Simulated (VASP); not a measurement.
Level of theory: LDA (Ceperley-Alder, Perdew-Zunger), VASP's LDA PAW potentials (set 64) (plane waves; VASP).

Input for VASP

INCAR:
```
ICHARG  =  11
EDIFF  =  1E-7
SYSTEM  =  MgSe
LREAL  =  F   # projection in real space or not
LCHARG  =  F
ALGO  =  Normal
LMAXMIX  =  4
LASPH  =  T   # aspherical one-centre terms
LORBIT  =  11   # lm-projected
NELM  =  100
SIGMA  =  0.05
PREC  =  Accurate
LWAVE  =  F
ISMEAR  =  0
ENCUT  =  400   # plane-wave cut-off (eV)
```

### POSCAR
```
MgSe
1
    0.0000000000     2.9329120595     2.9329120595
    2.9329120595     0.0000000000     2.9329120595
    2.9329120595     2.9329120595     0.0000000000
Mg Se
1 1
Direct
  0.0000000000   0.0000000000   0.0000000000
  0.2500000000   0.2500000000   0.2500000000
```

**KPOINTS**
```
k-points along high-symmetry lines
15
Line-mode
Reciprocal
  0.000000   0.000000   0.000000 ! GAMMA
 -0.500000  -0.500000   0.000000 ! X

 -0.500000  -0.500000   0.000000 ! X
 -0.375000  -0.375000   0.250000 ! U

 -0.375000   0.000000   0.375000 ! K
  0.000000   0.000000   0.000000 ! GAMMA

  0.000000   0.000000   0.000000 ! GAMMA
  0.000000   0.000000   0.500000 ! L

  0.000000   0.000000   0.500000 ! L
 -0.500000  -0.250000   0.250000 ! W

 -0.500000  -0.250000   0.250000 ! W
 -0.500000  -0.500000   0.000000 ! X
```

POTCAR, in this order: Mg Se (LDA.64 set). Program: vasp_std. Read from the step before: CHGCAR.

The run wrote:

**OUTCAR**
```
 ion  position               nearest neighbor table
   1  0.000  0.000  0.000-   2 2.54   2 2.54   2 2.54   2 2.54
   2  0.250  0.250  0.250-   1 2.54   1 2.54   1 2.54   1 2.54
  LATTYP: Found a face centered cubic cell.
 ALAT       =     5.8658241190
 Subroutine PRICEL returns:
 Original cell was already a primitive cell.
 Subroutine GETGRP returns: Found 24 space group operations
The static configuration has the point symmetry T_d .
The dynamic configuration has the point symmetry T_d .
 Subroutine INISYM returns: Found 24 space group operations
   k-points           NKPTS =     90   k-points in BZ     NKDIM =     90   number of bands    NBANDS=      8
   number of dos      NEDOS =    301   number of ions     NIONS =      2
   total plane-waves  NPLWV =  21952
   dimension x,y,z NGX =    28 NGY =   28 NGZ =   28
   dimension x,y,z NGXF=    56 NGYF=   56 NGZF=   56
   ions per type =               1   1
   PREC   = accura    normal or accurate (medium, high low for compatibility)
   ISTART =      0    job   : 0-new  1-cont  2-samecut
   ICHARG =     11    charge: 1-file 2-atom 10-const
   ISPIN  =      1    spin polarized calculation?
   LNONCOLLINEAR =      F non collinear calculations
   LSORBIT =      F    spin-orbit coupling
   INIWAV =      1    electr: 0-lowe 1-rand  2-diag
   ENCUT  =  400.0 eV  29.40 Ry    5.42 a.u.   6.76  6.76  6.76*2*pi/ulx,y,z
   NELM   =    100;   NELMIN=  2; NELMDL= -5     # of ELM steps
   EDIFF  = 0.1E-06   stopping-criterion for ELM
   LREAL  =      F    real-space projection
   NLSPLINE    = F    spline interpolate recip. space projectors
   LMAXMIX     =    4 max onsite mixed and CHGCAR
   VOSKOWN=      0    Vosko Wilk Nusair interpolation
   EDIFFG = 0.1E-05   stopping-criterion for IOM
   NSW    =      0    number of steps for IOM
   NBLOCK =      1;   KBLOCK =      1    inner block; outer block
   IBRION =     -1    ionic relax: 0-MD 1-quasi-New 2-CG
   NFREE  =      0    steps in history (QN), initial steepest desc. (CG)
   ISIF   =      2    stress and relaxation
   ISYM   =      2    0-nonsym 1-usesym 2-fastsym
   TEIN   =    0.0    initial temperature
   TEBEG  =    0.0;   TEEND  =   0.0 temperature during run
...
```

OSZICAR:
```
       N       E                     dE             d eps       ncg     rms          rms(c)
DAV:   1     0.195455180125E+02    0.19546E+02   -0.29289E+03  1448   0.618E+02
DAV:   2    -0.682072046920E+01   -0.26366E+02   -0.25374E+02  1904   0.883E+01
DAV:   3    -0.776488360775E+01   -0.94416E+00   -0.94416E+00  1680   0.232E+01
DAV:   4    -0.776881101346E+01   -0.39274E-02   -0.39274E-02  2320   0.173E+00
DAV:   5    -0.776881381472E+01   -0.28013E-05   -0.28013E-05  1760   0.374E-02
DAV:   6    -0.776881383482E+01   -0.20101E-07   -0.20101E-07  2288   0.247E-03
   1 F= -.77688138E+01 E0= -.77688138E+01  d E =-.110644E-10
```

OUTCAR:
```
 val. band max:        0.8220580898   @ k =   0.0000   0.0000   0.0000

 cond. band min:       3.4013806597   @ k =   0.0000   0.0000   0.0000



 k-point     1 :       0.0000    0.0000    0.0000
  band No.  band energies     occupation
      1     -10.9559      2.00000
      2       0.8221      2.00000
      3       0.8221      2.00000
      4       0.8221      2.00000
      5       3.4014      0.00000
      6       7.9104      0.00000
      7       7.9104      0.00000
      8       7.9104      0.00000

 k-point     2 :      -0.0357   -0.0357    0.0000
  band No.  band energies     occupation
      1     -10.9469      2.00000
      2       0.7252      2.00000
      3       0.8028      2.00000
      4       0.8028      2.00000
      5       3.5192      0.00000
      6       7.8502      0.00000
      7       7.9505      0.00000
      8       7.9505      0.00000

 k-point     3 :      -0.0714   -0.0714    0.0000
  band No.  band energies     occupation
      1     -10.9204      2.00000
      2       0.4780      2.00000
      3       0.7470      2.00000
      4       0.7470      2.00000
      5       3.8264      0.00000
      6       7.6838      0.00000
      7       8.0683      0.00000
      8       8.0683      0.00000

 k-point     4 :      -0.1071   -0.1071    0.0000
  band No.  band energies     occupation
      1     -10.8771      2.00000
      2       0.1547      2.00000
      3       0.6600      2.00000
      4       0.6600      2.00000
      5       4.2386      0.00000
      6       7.4440      0.00000
      7       8.2580      0.00000
      8       8.2580      0.00000

 k-point     5 :      -0.1429   -0.1429    0.0000
  band No.  band energies     occupation
      1     -10.8185      2.00000
      2      -0.1941      2.00000
      3       0.5495      2.00000
      4       0.5495      2.00000
      5       4.6824      0.00000
      6       7.1660      0.00000
      7       8.5109      0.00000
      8       8.5109      0.00000
...
```

The density is held fixed in this step, so its total energy and stress have no physical meaning.

The structure comes from a computed database's MgSe entry (F-43m); how it stands against other phases isn't given here. It was relaxed first.
